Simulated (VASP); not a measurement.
```
CaO
1.0
    0.00000     2.34937     2.43387
    2.44673     0.00000     2.43387
    2.44673     2.34937     0.00000
Ca O
1 1
Direct
  0.00000   0.00000   0.00000
  0.48611   0.51389   0.51389
```

Computed with PBE GGA, VASP's PBE PAW potentials (set 64) (plane waves; VASP). Settings: 520 eV cut-off, 9×9×9 Γ-centred mesh, Gaussian smearing of 0.050 eV, potentials Ca_sv O.

Task: Give the stress tensor in GPa (positive for a compressed cell).

Result: 
```
-0.22   0.00   0.00
 0.00   5.88   0.00
 0.00   0.00  -0.10
```
The pressure is its mean diagonal, 1.85 GPa.

The compound is CaO in the rock salt structure. The cell was not relaxed at this level, atoms are displaced from their ideal sites.
